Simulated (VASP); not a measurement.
Level of theory: PBE GGA, VASP's PBE PAW potentials (set 64) (plane waves; VASP).

The input files of a VASP run:

KPOINTS:
```
Automatic mesh
0
Gamma
5 5 4
0 0 0
```

**INCAR**
```
SYSTEM  =  PbO
PREC  =  Accurate; ENCUT  =  520; LREAL  =  .FALSE.
LASPH  =  .TRUE.
EDIFF  =  1E-6; NELM  =  100; ALGO  =  Normal
LMAXMIX  =  4
ISMEAR  =  0; SIGMA  =  0.01
GGA  =  PE
ISIF  =  2
LWAVE  =  .FALSE.; LCHARG  =  .FALSE.
```

**POSCAR**
```
PbO
1
    3.9687320000     0.0000000000     0.0000000000
    0.0000000000     3.9873450000     0.0000000000
    0.0000000000     0.0000000000     5.0422390000
Pb O
2 2
Direct
  0.5000000000   0.0000000000   0.7650000000
  0.0000000000   0.5000000000   0.2350000000
  0.5000000000   0.5000000000   0.0000000000
  0.0101980000   0.0000000000   0.0000000000
```

POTCAR, in this order: Pb_d O (PBE.64 set). Program: vasp_std.

Task: What will the output report for the number of irreducible k-points (NKPTS), number of bands (NBANDS), largest plane-wave count, number of space-group operations, FFT grid (NGX, NGY, NGZ)?

Result: 
* **number of irreducible k-points (NKPTS)**: 33
* **number of bands (NBANDS)**: 24
* **largest plane-wave count**: 2183
* **number of space-group operations**: 2
* **FFT grid (NGX, NGY, NGZ)**: 30 × 30 × 40

The compound is PbO in a distorted litharge structure: a and b differ slightly and one O atom is moved off its site along x, which lowers the symmetry from P4/nmm to Pm. The cell was not relaxed at this level. The run is one of a series of settings (SIGMA = 0.01 against the base run), some of them coarse on purpose.
